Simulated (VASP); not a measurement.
# LaZn (Pm-3m) in VASP: notebook

The runs below take LaZn through single point, with PBEsol.

All numbers are computed with VASP 6.6.1; they aren't measurements. Logs are shortened: lines on timing, memory, paths and dates and some standing lists are left out, and cuts for length are marked.

## (1) The cell of the first run

The structure is cubic, space group Pm-3m (No. 221). The conventional cell has a = 3.644 Å, b = 3.644 Å, c = 3.644 Å, α = 90.00°, β = 90.00°, γ = 90.00°. La (site symmetry m-3m) has 8 Zn at 3.16 Å and 6 La at 3.64 Å within 4.2 Å. Within 4.2 Å of Zn (site symmetry m-3m) lie 8 La at 3.16 Å and 6 Zn at 3.64 Å.

## (2) Single point, PBEsol (24.19 Å³/atom)

The input, INCAR:

```
SYSTEM = LaZn
PREC     = Accurate       ! precision mode
ENCUT    = 520            ! plane-wave cutoff, eV
EDIFF    = 1E-6           ! SCF threshold, eV
ISMEAR   = 0              ! smearing method
SIGMA    = 0.05           ! smearing width, eV
LREAL    = .FALSE.        ! projectors in reciprocal space
LASPH    = .TRUE.         ! aspherical terms in the spheres
NELM     = 100            ! most SCF steps
ALGO     = Normal         ! electronic algorithm
ISIF     = 2              ! what is computed and relaxed
LWAVE    = .FALSE.        ! write WAVECAR
LCHARG   = .TRUE.         ! write CHGCAR
GGA      = PS             ! functional
LELF     = .TRUE.         ! ELF
LVHAR    = .TRUE.       
NBANDS   = 18             ! bands
```

The input, KPOINTS:

```
Automatic mesh
0
G
  8 8 8
  0 0 0
```

The input, POSCAR:

```
LaZn
1.0
    3.6435770678      0.0000000000      0.0000000000
    0.0000000000      3.6435770678      0.0000000000
    0.0000000000      0.0000000000      3.6435770678
La Zn
1 1
Direct
    0.0000000000      0.0000000000      0.0000000000
    0.5000000000      0.5000000000      0.5000000000
```

Potentials or basis: VASP PAW PBE potentials, release 64 (La, Zn).

Command:

```sh
cat potpaw_PBE.64/La/POTCAR potpaw_PBE.64/Zn/POTCAR > POTCAR
mpirun -np 1 vasp_std > vasp.out
```

OUTCAR:

```text
SYSTEM = LaZn
   PREC = Accurate
   ENCUT = 520
   EDIFF = 1E-6
   ISMEAR = 0
   LREAL = .FALSE.
   LASPH = .TRUE.
   NELM = 100
   ISIF = 2
   GGA = PS

 ion  position               nearest neighbor table
   1  0.000  0.000  0.000-   2 3.16   2 3.16   2 3.16   2 3.16   2 3.16   2 3.16   2 3.16   2 3.16

   2  0.500  0.500  0.500-   1 3.16   1 3.16   1 3.16   1 3.16   1 3.16   1 3.16   1 3.16   1 3.16

  LATTYP: Found a simple cubic cell.
 ALAT       =     3.6435770678

  Lattice vectors:

 A1 = (   3.6435770678,   0.0000000000,   0.0000000000)
 A2 = (   0.0000000000,   3.6435770678,   0.0000000000)
 A3 = (   0.0000000000,   0.0000000000,   3.6435770678)

Analysis of symmetry for initial positions (statically):
=====================================================================
 Subroutine PRICEL returns:
 Original cell was already a primitive cell.

 Routine SETGRP: Setting up the symmetry group for a
 simple cubic supercell.

 Subroutine GETGRP returns: Found 48 space group operations
 (whereof 48 operations were pure point group operations)
 out of a pool of 48 trial point group operations.

The static configuration has the point symmetry O_h .

Analysis of symmetry for dynamics (positions and initial velocities):
=====================================================================
 Subroutine PRICEL returns:
 Original cell was already a primitive cell.

 Routine SETGRP: Setting up the symmetry group for a
 simple cubic supercell.

 Subroutine GETGRP returns: Found 48 space group operations
 (whereof 48 operations were pure point group operations)
 out of a pool of 48 trial point group operations.

The dynamic configuration has the point symmetry O_h .

 Subroutine INISYM returns: Found 48 space group operations
 (whereof 48 operations are pure point group operations),
 and found     1 'primitive' translations

----------------------------------------------------------------------------------------

                                     Primitive cell

  volume of cell :      48.3709

  direct lattice vectors                    reciprocal lattice vectors
     3.643577068  0.000000000  0.000000000     0.274455564  0.000000000  0.000000000
     0.000000000  3.643577068  0.000000000     0.000000000  0.274455564  0.000000000
     0.000000000  0.000000000  3.643577068     0.000000000  0.000000000  0.274455564

  length of vectors
     3.643577068  3.643577068  3.643577068     0.274455564  0.274455564  0.274455564

  position of ions in fractional coordinates (direct lattice)
     0.000000000  0.000000000  0.000000000
     0.500000000  0.500000000  0.500000000

  ion indices of the primitive-cell ions
   primitive index   ion index
                 1           1
                 2           2

----------------------------------------------------------------------------------------

 KPOINTS: Automatic mesh

Automatic generation of k-mesh.
 Grid dimensions read from file:
 generate k-points for:    8    8    8

 Generating k-lattice:

  Cartesian coordinates                     Fractional coordinates (reciprocal lattice)
     0.034306946  0.000000000  0.000000000     0.125000000  0.000000000  0.000000000
     0.000000000  0.034306946  0.000000000     0.000000000  0.125000000  0.000000000
     0.000000000  0.000000000  0.034306946     0.000000000  0.000000000  0.125000000

  Length of vectors
     0.034306946  0.034306946  0.034306946

  Shift w.r.t. Gamma in fractional coordinates (k-lattice)
     0.000000000  0.000000000  0.000000000

 Subroutine IBZKPT returns following result:
 ===========================================

 Found     35 irreducible k-points:

 Following reciprocal coordinates:
            Coordinates               Weight
  0.000000  0.000000  0.000000      1.000000
  0.125000  0.000000  0.000000      6.000000
  0.250000  0.000000  0.000000      6.000000
  0.375000  0.000000  0.000000      6.000000
  0.500000  0.000000  0.000000      3.000000
  0.125000  0.125000  0.000000     12.000000
[... 16 lines left out ...]
  0.375000  0.375000  0.125000     24.000000
  0.500000  0.375000  0.125000     24.000000
 [... further k-points ...]
   k-points           NKPTS =     35   k-points in BZ     NKDIM =     35   number of bands    NBANDS=     18
   number of dos      NEDOS =    301   number of ions     NIONS =      2
   total plane-waves  NPLWV =  21952
   dimension x,y,z NGX =    28 NGY =   28 NGZ =   28
   dimension x,y,z NGXF=    56 NGYF=   56 NGZF=   56
   ions per type =               1   1
   NGX,Y,Z   is equivalent  to a cutoff of  12.78, 12.78, 12.78 a.u.
   NGXF,Y,Z  is equivalent  to a cutoff of  25.55, 25.55, 25.55 a.u.
 SYSTEM =  LaZn
   PREC   = accura    normal or accurate (medium, high low for compatibility)
   ISTART =      0    job   : 0-new  1-cont  2-samecut
   ICHARG =      2    charge: 1-file 2-atom 10-const
   ISPIN  =      1    spin polarized calculation?
   LNONCOLLINEAR =      F non collinear calculations
   LSORBIT =      F    spin-orbit coupling
   LASPH  =      T    aspherical Exc in radial PAW
   ENCUT  =  520.0 eV  38.22 Ry    6.18 a.u.   6.77  6.77  6.77*2*pi/ulx,y,z
   NELM   =    100;   NELMIN=  2; NELMDL= -5     # of ELM steps
   EDIFF  = 0.1E-05   stopping-criterion for ELM
   LREAL  =      F    real-space projection
[... 7 lines left out ...]
   TEBEG  =    0.0;   TEEND  =   0.0 temperature during run
   PSTRESS=    0.0 pullay stress
   NELECT =      23.0000    total number of electrons
   NUPDOWN=      -1.0000    fix difference up-down
   EMIN   =  10.00;   EMAX   =-10.00  energy-range for DOS
   EFERMI =   0.00;   METHOD = LEGACY
   ISMEAR =     0;   SIGMA  =   0.05  broadening in eV -4-tet -1-fermi 0-gaus
   EFERMI_NEDOS =   21; number of points for ismear=-14 and -15
   IALGO  =     38    algorithm
   IMIX   =      4    mixing-type and parameters
     AMIX     =   0.40;   BMIX     =  1.00
     AMIX_MAG =   1.60;   BMIX_MAG =  1.00
  volume/ion in A,a.u.               =      24.19       163.21
  Fermi-wavevector in a.u.,A,eV,Ry     =   1.277780  2.414654 22.214534  1.632722
  Thomas-Fermi vector in A             =   2.410360
   LORBIT       =      0    0 simple, 1 ext, 2 COOP (PROOUT), +10 PAW based schemes
   GGA     = PS    functional components
   LHFCALC =     F    Hartree Fock is set to
   AEXX    =    0.0000 exact exchange contribution
   IVDW    =     0    specifies the selected vdW correction
   LEPSILON=     F    determine dielectric tensor
   LRPA    =     F    only Hartree local field effects (RPA)
 non-spin polarized calculation
 Gauss-broadening in eV      SIGMA  =   0.05
  energy-cutoff  :      520.00
  volume of cell :       48.37
 maximum number of plane-waves:      1328
 NGX is ok and might be reduce to    28
   NGX = 13   NGY = 13   NGZ = 13

 number of electron      22.9999972 magnetization

 Free energy of the ion-electron system (eV)
  ---------------------------------------------------
  ext. energy  EPLUGINS =         0.00000000
  ---------------------------------------------------
  free energy    TOTEN  =        -7.46235262 eV

  energy without entropy =       -7.45774250  energy(sigma->0) =       -7.46004756

 E-fermi :   6.8368     XC(G=0): -10.6508

 val. band max:        6.8188880690   @ k =   0.2500   0.1250   0.0000
 cond. band min:       6.8550535008   @ k =   0.2500   0.1250   0.1250
 fundamental gap:      0.0361654317
 Fermi energy:         6.8367757367

 k-point     1 :       0.0000    0.0000    0.0000
  band No.  band energies     occupation
      1     -25.7564      2.00000
      2      -9.0316      2.00000
      3      -9.0316      2.00000
      4      -9.0316      2.00000
      5      -0.3188      2.00000
      6      -0.3188      2.00000
[... 10 lines left out ...]
     17       9.0301      0.00000
     18       9.0301      0.00000

 k-point     2 :       0.1250    0.0000    0.0000
  band No.  band energies     occupation
      1     -25.7423      2.00000
      2      -9.2122      2.00000
      3      -9.0173      2.00000
      4      -9.0173      2.00000
      5      -0.3096      2.00000
      6      -0.2822      2.00000
[... 10 lines left out ...]
     17       9.0408      0.00000
     18       9.0408      0.00000

 k-point     3 :       0.2500    0.0000    0.0000
  band No.  band energies     occupation
      1     -25.7078      2.00000
      2      -9.6167      2.00000
      3      -8.9823      2.00000
      4      -8.9823      2.00000
      5      -0.2872      2.00000
      6      -0.1979      2.00000
[... 10 lines left out ...]
     17       9.0738      0.00000
     18       9.0738      0.00000

 k-point     4 :       0.3750    0.0000    0.0000
  band No.  band energies     occupation
      1     -25.6728      2.00000
      2      -9.9855      2.00000
      3      -8.9470      2.00000
      4      -8.9470      2.00000
      5      -0.2649      2.00000
      6      -0.1272      2.00000
[... 10 lines left out ...]
     17       9.1091      0.00000
     18       9.1096      0.00000

 k-point     5 :       0.5000    0.0000    0.0000
  band No.  band energies     occupation
      1     -25.6582      2.00000
      2     -10.1297      2.00000
      3      -8.9322      2.00000
      4      -8.9322      2.00000
      5      -0.2556      2.00000
      6      -0.1246      2.00000
[... 10 lines left out ...]
     17       9.1229      0.00000
     18       9.1255      0.00000

 k-point     6 :       0.1250    0.1250    0.0000
  band No.  band energies     occupation
      1     -25.7282      2.00000
      2      -9.2149      2.00000
      3      -9.1740      2.00000
      4      -9.0026      2.00000
      5      -0.2893      2.00000
      6      -0.2612      2.00000
[... 307 lines left out ...]
 k-point    21 :       0.3750    0.2500    0.1250
  band No.  band energies     occupation
      1     -25.6133      2.00000
      2      -9.8607      2.00000
      3      -9.4518      2.00000
      4      -9.0476      2.00000
      5      -0.2189      2.00000
      6      -0.2076      2.00000
[... 10 lines left out ...]
     17       9.2153      0.00000
     18       9.2756      0.00000

 k-point    22 :       0.5000    0.2500    0.1250
  band No.  band energies     occupation
      1     -25.5991      2.00000
      2      -9.9961      2.00000
      3      -9.4283      2.00000
      4      -9.0299      2.00000
      5      -0.2290      2.00000
      6      -0.2100      2.00000
[... 10 lines left out ...]
     17       9.2527      0.00000
     18       9.2647      0.00000

 k-point    23 :       0.3750    0.3750    0.1250
  band No.  band energies     occupation
      1     -25.5802      2.00000
      2      -9.8039      2.00000
      3      -9.7730      2.00000
      4      -9.0051      2.00000
      5      -0.2388      2.00000
      6      -0.2152      2.00000
[... 10 lines left out ...]
     17       9.2822      0.00000
     18       9.3445      0.00000

 k-point    24 :       0.5000    0.3750    0.1250
  band No.  band energies     occupation
      1     -25.5664      2.00000
      2      -9.9208      2.00000
      3      -9.7585      2.00000
      4      -8.9873      2.00000
      5      -0.2491      2.00000
      6      -0.2230      2.00000
[... 10 lines left out ...]
     17       9.3273      0.00000
     18       9.3652      0.00000

 [... further k-points ...]

------------------------ aborting loop because EDIFF is reached ----------------------------------------

  FORCE on cell =-STRESS in cart. coord.  units (eV):
  Direction    XX          YY          ZZ          XY          YZ          ZX
  --------------------------------------------------------------------------------------
  -------------------------------------------------------------------------------------
  Total        0.6959895      0.6959895      0.6959895     -0.0000000     -0.0000000     -0.0000000
  in kB       23.0531045     23.0531045     23.0531045     -0.0000000     -0.0000000     -0.0000000
  external PRESSURE =      23.0531045 kB  Pullay stress =       0.0000000 kB

 VOLUME and BASIS-vectors are now :
 -----------------------------------------------------------------------------
  energy-cutoff  :      520.00
  volume of cell :       48.37
      direct lattice vectors                 reciprocal lattice vectors
     3.643577068  0.000000000  0.000000000     0.274455564  0.000000000  0.000000000
     0.000000000  3.643577068  0.000000000     0.000000000  0.274455564  0.000000000
     0.000000000  0.000000000  3.643577068     0.000000000  0.000000000  0.274455564

 POSITION                                       TOTAL-FORCE (eV/Angst)
 -----------------------------------------------------------------------------------
      0.00000      0.00000      0.00000         0.000000      0.000000      0.000000
      1.82179      1.82179      1.82179         0.000000      0.000000      0.000000
 -----------------------------------------------------------------------------------
    total drift:                                0.000000      0.000000      0.000000

  FREE ENERGIE OF THE ION-ELECTRON SYSTEM (eV)
  ---------------------------------------------------
  free  energy   TOTEN  =        -7.4623526233 eV

  energy  without entropy=       -7.4577425022  energy(sigma->0) =       -7.46004756
```

It took 19 s on 1 thread of Intel Xeon 6975P-C (Granite Rapids), shared host; peak memory 0.18 GiB.

What came out:

| Item | Value |
| --- | --- |
| Free energy | -7.4624 eV |
| Pressure | 2.3 GPa |
| Band gap on the k mesh | zero (an odd number of electrons rules out a gap without spin polarisation) |

Levels at points of the mesh, in eV from the Fermi level:
```tsv
k point	band 10	band 11	band 12	band 13	band 14	band 15
(0.00, 0.00, 0.00)	-6.24	-0.48	-0.48	2.02	2.02	2.02
(0.50, 0.00, 0.00)	-3.18	-2.64	0.04	1.20	1.20	1.83
(0.50, 0.50, 0.00)	-4.43	0.42	0.64	0.64	1.97	2.19
(0.50, 0.50, 0.50)	-2.35	-2.35	-2.35	-1.55	2.24	2.24
```

Caveat: the PAW data sets were made with another functional, which shifts forces and pressure a little; spin-orbit coupling is left out, which moves the levels of the heavy elements.

## (3) Single point, PBEsol (24.69 Å³/atom)

This run uses another cell than the first one, of 24.69 Å³/atom.

The input, INCAR:

```
SYSTEM = LaZn
PREC = Accurate
ENCUT = 520
EDIFF = 1E-6
ISMEAR = 0
SIGMA = 0.05
LREAL = .FALSE.
LASPH = .TRUE.
NELM = 80
ALGO = Normal
ISIF = 2
LWAVE = .FALSE.
LCHARG = .TRUE.
GGA = PS
LELF = .TRUE.
LVHAR = .TRUE.
NBANDS = 18
```

KPOINTS is that of step 2.

The input, POSCAR:

```
LaZn
1.0
    3.6687059796      0.0000000000      0.0000000000
    0.0000000000      3.6687059796      0.0000000000
    0.0000000000      0.0000000000      3.6687059796
La Zn
1 1
Direct
    0.0000000000      0.0000000000      0.0000000000
    0.5000000000      0.5000000000      0.5000000000
```

Potentials or basis: VASP PAW PBE potentials, release 64 (La, Zn).

Command:

```sh
cat potpaw_PBE.64/La/POTCAR potpaw_PBE.64/Zn/POTCAR > POTCAR
mpirun -np 1 vasp_std > vasp.out
```

Run time: 19 s. Hardware: 1 thread of Intel Xeon 6975P-C (Granite Rapids), shared host; peak memory 0.18 GiB.

The run converged. Its results:

```
Free energy            : -7.4733 eV
Pressure               : 1.1 GPa
Band gap on the k mesh : zero (an odd number of electrons rules out a gap without spin polarisation)
```

Levels at points of the mesh, in eV from the Fermi level:
| k point | band 8 | band 9 | band 10 | band 11 | band 12 | band 13 | band 14 | band 15 | band 16 | band 17 |
| --- | --- | --- | --- | --- | --- | --- | --- | --- | --- | --- |
| (0.00, 0.00, 0.00) | -6.95 | -6.95 | -6.19 | -0.46 | -0.46 | 1.97 | 1.97 | 1.97 | 2.14 | 2.14 |
| (0.50, 0.00, 0.00) | -6.93 | -6.90 | -3.21 | -2.62 | 0.06 | 1.20 | 1.20 | 1.79 | 2.06 | 2.23 |
| (0.50, 0.50, 0.00) | -7.03 | -6.82 | -4.38 | 0.40 | 0.61 | 0.61 | 1.93 | 2.13 | 2.13 | 2.54 |
| (0.50, 0.50, 0.50) | -6.81 | -6.81 | -2.28 | -2.28 | -2.28 | -1.56 | 2.18 | 2.18 | 2.18 | 2.48 |

Caveat: the PAW data sets were made with another functional, which shifts forces and pressure a little; spin-orbit coupling is left out, which moves the levels of the heavy elements.

[end of part 1 of 2]

The gap in the log of VASP goes by the Fermi energy; the results here count the filled bands.